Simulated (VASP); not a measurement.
A convergence study with VASP on BeSe (zinc blende): one setting is varied, all else stays as given below, so the limit is that of these other settings.

```yaml
crystal:
  lattice:
    - [0.00000, 2.57000, 2.57000]
    - [2.57000, 0.00000, 2.57000]
    - [2.57000, 2.57000, 0.00000]
  atoms:
    - { symbol: Be, position: [0.00000, 0.00000, 0.00000] }
    - { symbol: Se, position: [0.25000, 0.25000, 0.25000] }
```

Method: PBE GGA, VASP's PBE PAW potentials (set 64) (plane waves; VASP). The tightest run used: 600 eV cut-off, 8×8×8 Γ-centred mesh, Gaussian smearing of 0.010 eV, potentials Be Se. The Γ modes are without LO–TO splitting, so the highest one here is the transverse optical mode; the longitudinal optical mode of this polar crystal lies higher.

Q: The settings run are ENCUT = 200; ENCUT = 300; ENCUT = 400; ENCUT = 500; ENCUT = 600. From which on does the highest Γ mode stay within 2 cm⁻¹ of the tightest run?

A: From ENCUT = 300 on: it is off by 0.4 there and by no more than 2 in any finer run, while ENCUT = 200 is off by 5.2.
| setting | highest Γ mode (cm⁻¹) | plane waves | difference judged (cm⁻¹) |
|---|---|---|---|
| ENCUT = 200 | 503.9 | 229 | 5.2 |
| ENCUT = 300 | 508.8 | 415 | 0.4 |
| ENCUT = 400 | 508.9 | 636 | 0.2 |
| ENCUT = 500 | 509.1 | 887 | 0.0 |
| ENCUT = 600 | 509.1 | 1158 | 0.0 |

Left out are rungs that failed or repeat a setting and relaxations that didn't move; long series are thinned to 24 rows.

The compound is BeSe in the zinc blende structure. The cell was not relaxed at this level.
